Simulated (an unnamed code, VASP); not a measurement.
# TiSe2: VASP beside the unnamed code, part 2 of 2

Wanted: the spread between two codes on one cell, functional and k mesh. The cell is taken from a series of runs on this material, whose earlier steps may have relaxed, scaled, displaced or heated it; both programs get it as it stands.

VASP 6.6.1 and the unnamed code.

So far: Set-up; the unnamed code: zone-centre phonons, PBEsol.

### 3. VASP: zone-centre phonons, PBEsol

Level of this step: PBEsol, no spin polarisation; plane waves and PAW (Ti_sv, Se) (VASP).

The same cell, functional, mesh and smearing now go to VASP, with its own data sets.

Lines of VASP's logs that name or quote its potential files are left out.

Contents of INCAR:

```
SYSTEM = TiSe2
PREC = Accurate
ENCUT = 500
EDIFF = 1E-08
NELM = 120
ISMEAR = 1
SIGMA = 0.2
LREAL = .FALSE.
ALGO = Normal
GGA = PS
NBANDS = 18
LASPH = .TRUE.
LORBIT = 11
LWAVE = .FALSE.
LCHARG = .FALSE.
ISIF = 2
IBRION = 8
GGA_COMPAT = .FALSE.
NELMDL = -8
KPAR = 2
```

Contents of POSCAR:

```
TiSe2
1.0
    3.5700007173      0.0000000000      0.0000000000
   -1.7850003587      3.0016614687      0.0000000000
    0.0000000000      0.0000000000     29.9272000000
Ti Se
1 2
Direct
    0.0000000000      0.0000000000      0.3341441899
    0.3355585650      0.6711171300      0.3852115213
    0.6644414350      0.3288828700      0.2830768585
```

Contents of KPOINTS:

```
Automatic mesh
0
Gamma
15 15 1
0 0 0
```

Potentials, in the order of the species: Ti_sv and Se (PBE family, release 64).

Launch:

```
> mpirun -np 2 vasp_std
```

Numbers of over 12 decimals in the logs are rounded to 6 here.

The log of the run:

```text
[banner, memory and clock lines left out]
running    2 mpi-ranks, on    1 nodes
 distrk:  each k-point on    1 cores,    2 groups
 distr:  one band on    1 cores,    1 groups

 POSCAR found type information on POSCAR TiSe
 POSCAR found :  2 types and       3 ions
|                                                                             |
|               ----> ADVICE to this user running VASP <----                  |
|                                                                             |
|     You enforced a specific xc type in the INCAR file but a different       |
|     [... a line on the potential file left out ...]
|     I HOPE YOU KNOW WHAT YOU ARE DOING!                                     |
|                                                                             |

 LDA part: xc-table for (Slater+PW92), standard interpolation
 POSCAR, INCAR and KPOINTS ok, starting setup
 FFT: planning ... GRIDC
 FFT: planning ... GRID_SOFT
 FFT: planning ... GRID
 WAVECAR not read
 entering main loop
       N       E                     dE             d eps       ncg     rms          rms(c)
DAV:   1     0.166124132355E+03    0.16612E+03   -0.10251E+04  2816   0.959E+02
DAV:   2     0.223278929028E+01   -0.16389E+03   -0.15969E+03  3092   0.234E+02
DAV:   3    -0.214208034351E+02   -0.23654E+02   -0.23560E+02  4012   0.825E+01
DAV:   4    -0.224489164927E+02   -0.10281E+01   -0.10256E+01  3200   0.169E+01
DAV:   5    -0.225307453970E+02   -0.81829E-01   -0.81807E-01  3598   0.359E+00
DAV:   6    -0.225314725228E+02   -0.72713E-03   -0.72708E-03  3316   0.442E-01
DAV:   7    -0.225314984618E+02   -0.25939E-04   -0.25939E-04  3522   0.671E-02
DAV:   8    -0.225314986536E+02   -0.19179E-06   -0.19178E-06  3350   0.711E-03    0.126E+01
DAV:   9    -0.208078072091E+02    0.17237E+01   -0.31292E+01  2708   0.440E+01    0.110E+01
DAV:  10    -0.199275849953E+02    0.88022E+00   -0.25715E+01  3074   0.356E+01    0.572E+00
DAV:  11    -0.193829040679E+02    0.54468E+00   -0.37786E+00  2512   0.156E+01    0.156E+00
DAV:  12    -0.193655803586E+02    0.17324E-01   -0.14162E-01  2604   0.305E+00    0.837E-01
DAV:  13    -0.193584501514E+02    0.71302E-02   -0.27235E-02  2968   0.117E+00    0.318E-01
DAV:  14    -0.193572189730E+02    0.12312E-02   -0.25354E-03  3058   0.409E-01    0.105E-01
[...]
DAV:  24    -0.193577988889E+02   -0.11759E-04   -0.80768E-07  2714   0.485E-03    0.829E-04
DAV:  25    -0.193578027166E+02   -0.38277E-05   -0.14744E-07  2898   0.235E-03    0.442E-04
DAV:  26    -0.193578054271E+02   -0.27105E-05   -0.81365E-08  2584   0.142E-03    0.399E-04
DAV:  27    -0.193578066177E+02   -0.11906E-05   -0.30454E-08  2524   0.108E-03    0.119E-04
DAV:  28    -0.193578069185E+02   -0.30084E-06   -0.16000E-09  2162   0.258E-04    0.145E-04
DAV:  29    -0.193578070142E+02   -0.95701E-07   -0.55174E-11  1780   0.190E-04    0.278E-05
DAV:  30    -0.193578070377E+02   -0.23486E-07    0.85366E-10  1624   0.845E-05    0.213E-05
DAV:  31    -0.193578070457E+02   -0.80258E-08    0.97217E-10  1462   0.426E-05
   1 F= -.19357807E+02 E0= -.19358324E+02  d E =0.155185E-02
 Linear response reoptimize wavefunctions to high precision
DAV:   1    -0.193578070481E+02   -0.24015E-08    0.10101E-09  1796   0.238E-05
DAV:   2    -0.193578070481E+02    0.12733E-10    0.10303E-09  1532   0.944E-06
DAV:   3    -0.193578070481E+02   -0.18190E-10    0.10268E-09  1500   0.451E-06
 Linear response DOF=           6
 Linear response progress:
  Degree of freedom:   1/  6
       N       E                     dE             d eps       ncg     rms          rms(c)
RMM:   1    -0.717458100921E+00   -0.71746E+00    0.13384E+01  2323   0.132E+02
RMM:   2    -0.689212492553E+00    0.28246E-01   -0.33577E-01  3974   0.471E+00    0.230E-01
RMM:   3    -0.686407084527E+00    0.28054E-02   -0.23414E-02  4531   0.101E+00    0.119E-01
RMM:   4    -0.686296697479E+00    0.11039E-03   -0.14852E-02  5398   0.486E-01    0.333E-02
RMM:   5    -0.687508994079E+00   -0.12123E-02   -0.11027E-03  5626   0.173E-01    0.163E-02
[...]
RMM:  13    -0.682887274167E+00    0.35820E-05   -0.69238E-06  6178   0.292E-03    0.443E-05
RMM:  14    -0.682887750344E+00   -0.47618E-06   -0.58898E-06  6140   0.229E-03    0.369E-05
RMM:  15    -0.682888373512E+00   -0.62317E-06   -0.49159E-06  6170   0.189E-03    0.286E-05
RMM:  16    -0.682888998806E+00   -0.62529E-06   -0.39316E-06  5804   0.162E-03    0.121E-05
RMM:  17    -0.682889336230E+00   -0.33742E-06   -0.34390E-06  6199   0.140E-03    0.762E-06
RMM:  18    -0.682889415826E+00   -0.79596E-07   -0.31643E-06  6336   0.125E-03    0.143E-05
RMM:  19    -0.682889315676E+00    0.10015E-06   -0.29263E-06  5581   0.113E-03    0.338E-05
RMM:  20    -0.682889448281E+00   -0.13261E-06   -0.24482E-06  6114   0.102E-03    0.387E-05
RMM:  21    -0.682889494392E+00   -0.46110E-07   -0.21993E-06  6143   0.933E-04    0.446E-05
RMM:  22    -0.682889558777E+00   -0.64386E-07   -0.23139E-06  5865   0.858E-04    0.489E-05
RMM:  23    -0.682889603498E+00   -0.44720E-07   -0.18423E-06  5594   0.796E-04    0.518E-05
RMM:  24    -0.682889641340E+00   -0.37842E-07   -0.18123E-06  5601   0.738E-04    0.560E-05
RMM:  25    -0.682889676083E+00   -0.34743E-07   -0.16653E-06  5239   0.687E-04    0.595E-05
[...]
RMM:  19    -0.774342126360E+00    0.13686E-06   -0.20223E-06  5745   0.219E-03    0.206E-04
RMM:  20    -0.774341965789E+00    0.16057E-06   -0.25146E-06  5320   0.196E-03    0.187E-04
RMM:  21    -0.774341998798E+00   -0.33009E-07   -0.21004E-06  5465   0.176E-03    0.166E-04
RMM:  22    -0.774342049905E+00   -0.51107E-07   -0.78577E-07  5310   0.160E-03    0.132E-04
RMM:  23    -0.774342042331E+00    0.75738E-08   -0.13699E-06  5645   0.144E-03    0.119E-04
RMM:  24    -0.774342085149E+00   -0.42817E-07   -0.72095E-07  6075   0.129E-03    0.135E-04
RMM:  25    -0.774342097070E+00   -0.11922E-07   -0.34676E-06  5434   0.118E-03    0.141E-04
 first order change of Fermi-energy  -0.95512E-04
 force on displaced ion       1 direction 3 :   0.000  -0.581 -12.024
 Linear response progress:
  Degree of freedom:   4/  6
       N       E                     dE             d eps       ncg     rms          rms(c)
RMM:   1    -0.813388557904E-01   -0.81339E-01   -0.96214E-03 10027   0.149E+00
RMM:   2    -0.759785054434E-01    0.53604E-02   -0.51037E-03  7939   0.391E-01    0.765E-02
RMM:   3    -0.763247451431E-01   -0.34624E-03   -0.13126E-03  9372   0.144E-01    0.446E-02
RMM:   4    -0.767462037656E-01   -0.42146E-03   -0.32935E-04  9287   0.832E-02    0.853E-03
RMM:   5    -0.767248307223E-01    0.21373E-04   -0.10003E-04 10107   0.380E-02    0.538E-03
RMM:   6    -0.767283753041E-01   -0.35446E-05   -0.18891E-05  9920   0.175E-02    0.299E-03
RMM:   7    -0.767339494499E-01   -0.55741E-05   -0.46621E-06  9729   0.926E-03    0.243E-03
RMM:   8    -0.767386497283E-01   -0.47003E-05   -0.21966E-06  9814   0.505E-03    0.882E-04
RMM:   9    -0.767402779246E-01   -0.16282E-05   -0.12177E-06 10775   0.258E-03    0.281E-04
RMM:  10    -0.767408711626E-01   -0.59324E-06   -0.74585E-07 10945   0.123E-03    0.141E-04
RMM:  11    -0.767412100192E-01   -0.33886E-06   -0.28958E-07 11041   0.666E-04    0.359E-05
RMM:  12    -0.767410847013E-01    0.12532E-06   -0.33583E-07 11060   0.382E-04    0.215E-05
RMM:  13    -0.767410989210E-01   -0.14220E-07   -0.27259E-07 11062   0.236E-04    0.787E-06
RMM:  14    -0.767410930213E-01    0.58997E-08   -0.27450E-07 11181   0.153E-04    0.738E-06
RMM:  15    -0.767410976431E-01   -0.46218E-08   -0.22301E-07 11180   0.108E-04    0.204E-06
RMM:  16    -0.767411031968E-01   -0.55537E-08   -0.31938E-08 11188   0.826E-05    0.154E-06
 first order change of Fermi-energy  -0.10033E-02
 force on displaced ion       2 direction 1 :  -3.417   0.005   0.001
 Linear response progress:
  Degree of freedom:   5/  6
       N       E                     dE             d eps       ncg     rms          rms(c)
RMM:   1    -0.806848752790E-01   -0.80685E-01   -0.13525E-02  5686   0.149E+00
RMM:   2    -0.751495144821E-01    0.55354E-02   -0.50514E-03  4538   0.386E-01    0.757E-02
RMM:   3    -0.754934127527E-01   -0.34390E-03   -0.13190E-03  5265   0.144E-01    0.446E-02
RMM:   4    -0.758961398850E-01   -0.40273E-03   -0.32735E-04  4970   0.909E-02    0.235E-02
RMM:   5    -0.759183510382E-01   -0.22211E-04   -0.93453E-05  5240   0.539E-02    0.799E-03
RMM:   6    -0.758997313009E-01    0.18620E-04   -0.25133E-05  5769   0.238E-02    0.354E-03
RMM:   7    -0.759030857918E-01   -0.33545E-05   -0.51733E-06  5915   0.104E-02    0.935E-04
RMM:   8    -0.759072434781E-01   -0.41577E-05   -0.13066E-06  6183   0.452E-03    0.577E-04
RMM:   9    -0.759088274992E-01   -0.15840E-05   -0.13541E-06  6079   0.226E-03    0.237E-04
RMM:  10    -0.759097234725E-01   -0.89597E-06    0.78197E-07  6180   0.125E-03    0.718E-05
RMM:  11    -0.759092884885E-01    0.43498E-06    0.52704E-07  6158   0.696E-04    0.447E-05
RMM:  12    -0.759094281649E-01   -0.13968E-06   -0.52226E-07  6274   0.403E-04    0.188E-05
RMM:  13    -0.759094138116E-01    0.14353E-07    0.76511E-08  6278   0.235E-04    0.128E-05
RMM:  14    -0.759094266940E-01   -0.12882E-07   -0.21989E-07  6180   0.151E-04    0.587E-06
RMM:  15    -0.759094164371E-01    0.10257E-07   -0.20111E-08  6291   0.103E-04    0.583E-06
RMM:  16    -0.759094569658E-01   -0.40529E-07   -0.47271E-08  5911   0.817E-05    0.540E-06
RMM:  17    -0.759094521784E-01    0.47874E-08   -0.33705E-09  6152   0.659E-05    0.112E-06
 first order change of Fermi-energy  -0.24341E-01
 force on displaced ion       2 direction 2 :   0.000  -3.340  -0.261
 Linear response progress:
  Degree of freedom:   6/  6
       N       E                     dE             d eps       ncg     rms          rms(c)
RMM:   1    -0.129421190598E+00   -0.12942E+00   -0.37170E-04  5716   0.160E+00
RMM:   2    -0.122728065706E+00    0.66931E-02   -0.51372E-03  4636   0.399E-01    0.122E-01
RMM:   3    -0.122934137177E+00   -0.20607E-03   -0.99397E-04  4667   0.201E-01    0.115E-01
RMM:   4    -0.122933794002E+00    0.34318E-06   -0.44561E-04  4812   0.148E-01    0.557E-02
RMM:   5    -0.123068278422E+00   -0.13448E-03   -0.17858E-04  5463   0.684E-02    0.153E-02
RMM:   6    -0.123062192491E+00    0.60859E-05   -0.46386E-05  5858   0.336E-02    0.104E-02
RMM:   7    -0.123045207981E+00    0.16985E-04   -0.11780E-05  5487   0.178E-02    0.357E-03
RMM:   8    -0.123046040799E+00   -0.83282E-06   -0.51700E-06  5890   0.911E-03    0.162E-03
RMM:   9    -0.123047715200E+00   -0.16744E-05   -0.12840E-06  5905   0.419E-03    0.131E-03
RMM:  10    -0.123048031265E+00   -0.31606E-06   -0.86177E-07  5395   0.359E-03    0.964E-04
RMM:  11    -0.123047951622E+00    0.79643E-07    0.30365E-07  5595   0.200E-03    0.199E-04
RMM:  12    -0.123047649356E+00    0.30227E-06   -0.12577E-06  5793   0.103E-03    0.606E-05
RMM:  13    -0.123047583451E+00    0.65905E-07   -0.10133E-06  6003   0.588E-04    0.798E-05
RMM:  14    -0.123047623101E+00   -0.39649E-07   -0.21307E-07  6071   0.315E-04    0.352E-05
RMM:  15    -0.123047639930E+00   -0.16829E-07    0.92741E-08  5532   0.222E-04    0.240E-05
RMM:  16    -0.123047686226E+00   -0.46296E-07   -0.42070E-08  5891   0.145E-04    0.837E-06
RMM:  17    -0.123047724332E+00   -0.38106E-07    0.89460E-08  6052   0.100E-04    0.675E-06
RMM:  18    -0.123047749750E+00   -0.25418E-07    0.46131E-09  5916   0.782E-05    0.970E-06
RMM:  19    -0.123047763597E+00   -0.13847E-07    0.46463E-08  5609   0.678E-05    0.387E-06
RMM:  20    -0.123047770592E+00   -0.69955E-08   -0.18877E-07  5804   0.568E-05    0.128E-06
RMM:  21    -0.123047771443E+00   -0.85084E-09    0.44282E-08  5909   0.502E-05    0.794E-07
 first order change of Fermi-energy  -0.11174E+00
 force on displaced ion       2 direction 3 :   0.000  -0.245  -8.310
 Linear response finished
```

Parts of OUTCAR (step 3):

```text
ion  position               nearest neighbor table
   1  0.000  0.000  0.334-   2 2.53   3 2.53   3 2.55   2 2.55   2 2.55   3 2.55
   2  0.336  0.671  0.385-   1 2.53   1 2.55   1 2.55
   3  0.664  0.329  0.283-   1 2.53   1 2.55   1 2.55

  LATTYP: Found a base centered orthorhombic cell.
 ALAT       =     3.5700007173
 B/A-ratio  =     1.6816027258
 C/A-ratio  =     8.3829675033

 Subroutine GETGRP returns: Found  4 space group operations
 (whereof  2 operations were pure point group operations)

The static configuration has the point symmetry C_1h.
 The point group associated with its full space group is C_2h.

 Found     64 irreducible k-points:

   k-points           NKPTS =     64   k-points in BZ     NKDIM =     64   number of bands    NBANDS=     18

   dimension x,y,z NGX =    28 NGY =   28 NGZ =  224
   dimension x,y,z NGXF=    56 NGYF=   56 NGZF=  448

   ENCUT  =  500.0 eV  36.75 Ry    6.06 a.u.   6.51  6.37 54.56*2*pi/ulx,y,z

   NELECT =      24.0000    total number of electrons

 k-points in reciprocal lattice and weights: Automatic mesh
   0.00000000  0.00000000  0.00000000       0.004
   0.06666667  0.00000000  0.00000000       0.018
   0.13333333  0.00000000  0.00000000       0.018
   0.20000000 -0.00000000  0.00000000       0.018
   0.26666667  0.00000000  0.00000000       0.018
   0.33333333  0.00000000  0.00000000       0.018
   0.40000000 -0.00000000  0.00000000       0.018
   0.46666667 -0.00000000  0.00000000       0.018
   0.00000000  0.06666667  0.00000000       0.009
[...]
0.00000000  0.46666667  0.00000000       0.009
   0.06666667  0.46666667  0.00000000       0.009

 average (electrostatic) potential at core
       1 -84.7536       2 -61.0840       3 -61.0840

  Total       -1.1446037     -0.1987532      0.0693045      0.0000000      0.0035064     -0.0000000
  in kB       -5.7183355     -0.9929528      0.3462389      0.0000000      0.0175175     -0.0000000
  external PRESSURE =      -2.1216832 kB  Pullay stress =       0.0000000 kB

  energy-cutoff  :      500.00
  volume of cell :      320.70
      direct lattice vectors                 reciprocal lattice vectors
     3.570000717  0.000000000  0.000000000     0.280111989  0.166574414  0.000000000
    -1.785000359  3.001661469  0.000000000     0.000000000  0.333148828  0.000000000
     0.000000000  0.000000000 29.927200000     0.000000000  0.000000000  0.033414419

 POSITION                                       TOTAL-FORCE (eV/Angst)
 -----------------------------------------------------------------------------------
      0.00000      0.00000     10.00000         0.000000      0.000000      0.000000
     -0.00000      2.01447     11.52830        -0.000000      0.001072      0.026809
      1.78500      0.98720      8.47170         0.000000     -0.001072     -0.026809
 -----------------------------------------------------------------------------------
    total drift:                                0.000000     -0.000001      0.000081

 Eigenvectors and eigenvalues of the dynamical matrix
 ----------------------------------------------------

   1 f  =    8.955055 THz    56.266269 2PiTHz  298.708476 cm-1    37.035114 meV
             X         Y         Z           dx          dy          dz
      0.000000  0.000000 10.000000     0.000000   -0.052147   -0.874546
     -0.000000  2.014466 11.528302    -0.000000    0.020509    0.340300
      1.785000  0.987195  8.471698    -0.000000    0.020509    0.340300

   2 f  =    5.734261 THz    36.029428 2PiTHz  191.274375 cm-1    23.714989 meV
             X         Y         Z           dx          dy          dz
      0.000000  0.000000 10.000000     0.000000   -0.000000   -0.000000
     -0.000000  2.014466 11.528302    -0.000000    0.029358    0.706497
      1.785000  0.987195  8.471698     0.000000   -0.029358   -0.706497

   3 f  =    4.329774 THz    27.204771 2PiTHz  144.425709 cm-1    17.906498 meV
             X         Y         Z           dx          dy          dz
      0.000000  0.000000 10.000000     0.879027   -0.000000    0.000000
     -0.000000  2.014466 11.528302    -0.337129    0.000000   -0.000000
      1.785000  0.987195  8.471698    -0.337129    0.000000   -0.000000

   4 f  =    4.140413 THz    26.014982 2PiTHz  138.109312 cm-1    17.123365 meV
             X         Y         Z           dx          dy          dz
      0.000000  0.000000 10.000000    -0.000000    0.000000    0.000000
     -0.000000  2.014466 11.528302    -0.000000    0.706497   -0.029358
      1.785000  0.987195  8.471698     0.000000   -0.706497    0.029358

   5 f  =    4.110086 THz    25.824429 2PiTHz  137.097698 cm-1    16.997940 meV
             X         Y         Z           dx          dy          dz
      0.000000  0.000000 10.000000    -0.000000    0.000000   -0.000000
     -0.000000  2.014466 11.528302    -0.707107   -0.000000    0.000000
      1.785000  0.987195  8.471698     0.707107    0.000000   -0.000000

   6 f  =    3.865185 THz    24.285673 2PiTHz  128.928689 cm-1    15.985113 meV
             X         Y         Z           dx          dy          dz
      0.000000  0.000000 10.000000     0.000000    0.875273   -0.052315
     -0.000000  2.014466 11.528302    -0.000000   -0.339364    0.020292
      1.785000  0.987195  8.471698    -0.000000   -0.339364    0.020292

   7 f/i=    0.002043 THz     0.012835 2PiTHz    0.068137 cm-1     0.008448 meV
             X         Y         Z           dx          dy          dz
      0.000000  0.000000 10.000000     0.000000   -0.077283   -0.475905
     -0.000000  2.014466 11.528302     0.000000   -0.099541   -0.611443
      1.785000  0.987195  8.471698     0.000000   -0.099541   -0.611443

   8 f/i=    0.007284 THz     0.045769 2PiTHz    0.242979 cm-1     0.030126 meV
             X         Y         Z           dx          dy          dz
      0.000000  0.000000 10.000000    -0.000000    0.474557   -0.077112
     -0.000000  2.014466 11.528302    -0.000000    0.611966   -0.099608
      1.785000  0.987195  8.471698    -0.000000    0.611966   -0.099608

   9 f/i=    0.027478 THz     0.172649 2PiTHz    0.916566 cm-1     0.113640 meV
             X         Y         Z           dx          dy          dz
      0.000000  0.000000 10.000000     0.476772    0.000000    0.000000
     -0.000000  2.014466 11.528302     0.621566    0.000000    0.000000
      1.785000  0.987195  8.471698     0.621566    0.000000    0.000000

 ELASTIC MODULI CONTR FROM IONIC RELAXATION (kBar)
 Direction    XX          YY          ZZ          XY          YZ          ZX
 --------------------------------------------------------------------------------
 XX         -74.1883    -53.6705   -124.6194      0.0000     35.6046     -0.0000
 YY         -53.6705    -82.1306   -129.3600      0.0000    -46.2780      0.0000
 ZZ        -124.6194   -129.3600   -244.8283      0.0000     -5.4115      0.0000
 XY           0.0000      0.0000      0.0000    -11.1474      0.0000     35.6182
 YZ          35.6046    -46.2780     -5.4115      0.0000   -136.9193      0.0000
 ZX          -0.0000      0.0000      0.0000     35.6182      0.0000   -113.8080
 --------------------------------------------------------------------------------
```

This run has no spin polarisation, so a moment on Ti, if there is one, isn't seen.

### 4. Differences

Known differences besides the potentials themselves: the unnamed code cuts the interaction across the vacuum, VASP repeats the sheet without a dipole correction; the data sets hold 44 valence electrons in the unnamed code (on its PAW soft_1 files) and 24 in VASP; the cutoff is 420 eV in the unnamed code and 500 eV in VASP; the unnamed code makes its cores anew for this functional, VASP keeps those of its PBE data sets. Total energies have different zeros and are not compared.

The two programs side by side:

```tsv
quantity	unnamed code	VASP	difference
optical mode 1 (cm⁻¹)	126.0	128.9	-2.29 %
optical mode 2 (cm⁻¹)	134.1	137.1	-2.22 %
optical mode 3 (cm⁻¹)	136.2	138.1	-1.39 %
optical mode 4 (cm⁻¹)	137.7	144.4	-4.66 %
optical mode 5 (cm⁻¹)	190.9	191.3	-0.22 %
optical mode 6 (cm⁻¹)	297.8	298.7	-0.30 %
```

Modes are paired by rising frequency, not by their patterns, so a pair may set unlike modes beside each other; they are those without the splitting of longitudinal modes. Where the cell holds vacuum, a pressure given here is an average over it and none of the material.

### 5. Outcome

- r.m.s. difference of the optical zone-centre modes, each program's sorted by frequency (zone-centre phonons, PBEsol): 3.4 cm⁻¹
- difference in optical mode 4 (zone-centre phonons, PBEsol): -4.7 %

What this shows: The r.m.s. difference of the optical zone-centre modes, each program's sorted by frequency is 3.4 cm⁻¹ (zone-centre phonons, PBEsol). The data sets hold unlike numbers of valence electrons (44 in the unnamed code and 24 in VASP), so part of the differences may come from the potentials. Among the rows given in per cent, the largest difference of the zone-centre phonons, PBEsol pair is in optical mode 4, -4.7 %. Such differences can come from data sets, numerical settings and the points named under the comparisons, not from the functional's error against experiment.

[Lines on the potential files, build, host, timing and source positions are cut from VASP's logs without a mark.]

[Logs are printed without paths, hosts, clocks, repeated set-up lines and the standing remarks that a program may print on its own settings, such as how far it seeks lower states.]

[Hosts, paths, dates, database ids (printed as entryN), source tags and the programs' standing remarks are cut or masked in the printed files.]

[VASP runs that did not converge can be left out without a line of their own.]
